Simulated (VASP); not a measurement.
Calculation: PBE GGA with D4 dispersion, VASP's PBE PAW potentials (set 64) (plane waves; VASP).

Input for VASP

### INCAR
```
# general
SYSTEM  = Tm
PREC    = Accurate
ENCUT   = 520
LREAL   = F
LASPH   = T

# electronic loop
EDIFF   = 1E-7
NELM    = 100
ALGO    = Normal
LMAXMIX = 6

# smearing
ISMEAR  = 1
SIGMA   = 0.1

# functional
GGA     = PE
IVDW    = 13

# ions
IBRION  = 2
NSW     = 30
ISIF    = 4
EDIFFG  = -0.01

# output
LWAVE   = F
LCHARG  = F
```

**POSCAR**
```
Tm
1
    1.7503192880    -3.0316420060     0.0000000000
    1.7503192880     3.0316420060     0.0000000000
    0.0000000000     0.0000000000     5.4191557966
Tm
2
Direct
  0.3333330000   0.6666670000   0.2500000000
  0.6666670000   0.3333330000   0.7500000000
```

**KPOINTS**
```
kpoints
0
Gamma
 12 12 7
0 0 0
```

POTCAR, in this order: Tm_3 (PBE.64 set). Program: vasp_std.

The run wrote:

### OSZICAR
```
       N       E                     dE             d eps       ncg     rms          rms(c)
DAV:   1     0.653947179691E+02    0.65395E+02   -0.83712E+03  1976   0.131E+03
DAV:   2    -0.443998585860E+01   -0.69835E+02   -0.68805E+02  2072   0.399E+02
DAV:   3    -0.877603355171E+01   -0.43360E+01   -0.40322E+01  3271   0.626E+01
DAV:   4    -0.890221541468E+01   -0.12618E+00   -0.11509E+00  3154   0.835E+00
DAV:   5    -0.890392010886E+01   -0.17047E-02   -0.16915E-02  2813   0.874E-01    0.249E+01
DAV:   6    -0.890506859249E+01   -0.11485E-02   -0.30282E-02  3135   0.214E+00    0.148E+01
DAV:   7    -0.892180810283E+01   -0.16740E-01   -0.52269E-02  3033   0.274E+00    0.392E-01
DAV:   8    -0.892159589737E+01    0.21221E-03   -0.28374E-03  2591   0.488E-01    0.102E-01
DAV:   9    -0.892160538792E+01   -0.94906E-05   -0.23589E-04  3219   0.165E-01    0.282E-02
DAV:  10    -0.892159891112E+01    0.64768E-05   -0.24085E-05  2812   0.451E-02    0.353E-02
DAV:  11    -0.892159947277E+01   -0.56166E-06   -0.22943E-06  2539   0.154E-02    0.256E-03
DAV:  12    -0.892159971835E+01   -0.24557E-06   -0.19608E-07  1731   0.499E-03    0.641E-04
DAV:  13    -0.892159971629E+01    0.20564E-08   -0.34612E-08  1458   0.329E-03
   1 F= -.93093471E+01 E0= -.93084145E+01  d E =-.930935E+01
       N       E                     dE             d eps       ncg     rms          rms(c)
DAV:   1    -0.892226110543E+01   -0.66139E-03   -0.20854E-02  2141   0.114E+00    0.108E-01
DAV:   2    -0.892198050462E+01    0.28060E-03   -0.77393E-04  2937   0.370E-01    0.656E-02
DAV:   3    -0.892182904059E+01    0.15146E-03   -0.16141E-04  2988   0.123E-01    0.359E-02
DAV:   4    -0.892182930951E+01   -0.26892E-06   -0.27031E-05  2881   0.432E-02    0.146E-02
DAV:   5    -0.892182904620E+01    0.26331E-06   -0.88911E-07  2935   0.102E-02    0.930E-04
DAV:   6    -0.892182899782E+01    0.48371E-07   -0.77364E-08  1347   0.268E-03
   2 F= -.93095693E+01 E0= -.93087186E+01  d E =-.222239E-03
       N       E                     dE             d eps       ncg     rms          rms(c)
DAV:   1    -0.892205259621E+01   -0.22355E-03   -0.85395E-03  2111   0.732E-01    0.691E-02
DAV:   2    -0.892193763079E+01    0.11497E-03   -0.31803E-04  2942   0.236E-01    0.420E-02
DAV:   3    -0.892187495057E+01    0.62680E-04   -0.67079E-05  2988   0.797E-02    0.228E-02
DAV:   4    -0.892187511248E+01   -0.16191E-06   -0.11169E-05  2891   0.277E-02    0.937E-03
DAV:   5    -0.892187496619E+01    0.14629E-06   -0.32484E-07  1792   0.654E-03    0.635E-04
DAV:   6    -0.892187493882E+01    0.27369E-07   -0.61770E-08  1238   0.295E-03
   3 F= -.93096087E+01 E0= -.93088165E+01  d E =-.261620E-03
```

### OUTCAR
```
------------------------ aborting loop because EDIFF is reached ----------------------------------------
  Edisp (eV):   -0.38773
  FORCE on cell =-STRESS in cart. coord.  units (eV):
  Direction    XX          YY          ZZ          XY          YZ          ZX
  --------------------------------------------------------------------------------------
  Total       0.62477     0.62477     0.62630     0.00000    -0.00000    -0.00000
  in kB      17.40500    17.40500    17.44754     0.00000    -0.00000    -0.00000
  external pressure =       17.42 kB  Pullay stress =        0.00 kB
  volume of cell :       57.51
      direct lattice vectors                 reciprocal lattice vectors
     1.747082745 -3.026036152  0.000000000     0.286191368 -0.165232659  0.000000000
     1.747082745  3.026036152  0.000000000     0.286191368  0.165232659  0.000000000
    -0.000000000  0.000000000  5.439252810     0.000000000  0.000000000  0.183848781
 POSITION                                       TOTAL-FORCE (eV/Angst)
 -----------------------------------------------------------------------------------
      1.74708      1.00868      1.35981         0.000000     -0.000000      0.000000
      1.74708     -1.00868      4.07944        -0.000000      0.000000      0.000000
 -----------------------------------------------------------------------------------
    total drift:                                0.000001      0.000067     -0.000012
  FREE ENERGIE OF THE ION-ELECTRON SYSTEM (eV)
  ---------------------------------------------------
  free  energy   TOTEN  =        -9.3096086990 eV

  energy  without entropy=       -9.3072320357  energy(sigma->0) =       -9.30881648

 reached required accuracy - stopping structural energy minimisation
```
(Selected blocks of OUTCAR.)

**CONTCAR**
```
Tm
   1.00000000000000
     1.7470827448858026   -3.0260361519752412    0.0000000000000000
     1.7470827448858026    3.0260361519752412    0.0000000000000000
    -0.0000000000000000    0.0000000000000000    5.4392528098001565
  Tm
     2
Direct
     0.3333330000000032    0.6666669999999968    0.2500000000000000
     0.6666669999999968    0.3333330000000032    0.7500000000000000
```

File OUTCAR:
```
 val. band max:        3.1152502385   @ k =   0.3333   0.0000   0.4286

 cond. band min:       3.1278348393   @ k =   0.4167   0.0833   0.4286


 Fermi energy:         3.1221690614

 k-point     1 :       0.0000    0.0000    0.0000
  band No.  band energies     occupation
      1     -22.4872      2.00000
      2     -21.9269      2.00000
      3     -21.9269      2.00000
      4     -21.8158      2.00000
      5     -21.8158      2.00000
      6     -21.7663      2.00000
      7      -2.6615      2.00000
      8       0.7440      2.00000
      9       4.2360     -0.00000
     10       5.1901      0.00000
     11       5.1901      0.00000
     12       5.6658      0.00000
     13       5.9698      0.00000

 k-point     2 :       0.0833    0.0000    0.0000
  band No.  band energies     occupation
      1     -22.4726      2.00000
      2     -21.9559      2.00000
      3     -21.9370      2.00000
      4     -21.8467      2.00000
      5     -21.8194      2.00000
      6     -21.7735      2.00000
      7      -2.4874      2.00000
      8       0.9155      2.00000
      9       4.0578     -0.00000
     10       4.7593     -0.00000
     11       5.3557      0.00000
     12       5.7432      0.00000
     13       5.9852      0.00000

 k-point     3 :       0.1667    0.0000    0.0000
  band No.  band energies     occupation
      1     -22.4307      2.00000
      2     -22.0353      2.00000
      3     -21.9637      2.00000
      4     -21.9289      2.00000
      5     -21.8300      2.00000
      6     -21.7952      2.00000
      7      -1.9879      2.00000
      8       1.3785      2.00000
      9       3.6086     -0.00000
     10       4.0940     -0.00000
     11       5.2550      0.00000
     12       5.7817      0.00000
     13       5.8451      0.00000

 k-point     4 :       0.2500    0.0000    0.0000
  band No.  band energies     occupation
      1     -22.3673      2.00000
      2     -22.1442      2.00000
      3     -22.0363      2.00000
...
```

The 4f electrons are frozen in the core of the lanthanide potential, so 4f levels and their magnetism are missing. Tm is a metal: the band maximum and minimum printed above are only the mesh levels next to the Fermi energy, not the edges of a gap.

The compound is Tm in the hcp structure. This cell is one point of a volume scan, at 0.97 of the reference volume. Symmetry was kept, so distortions that lower it aren't found.
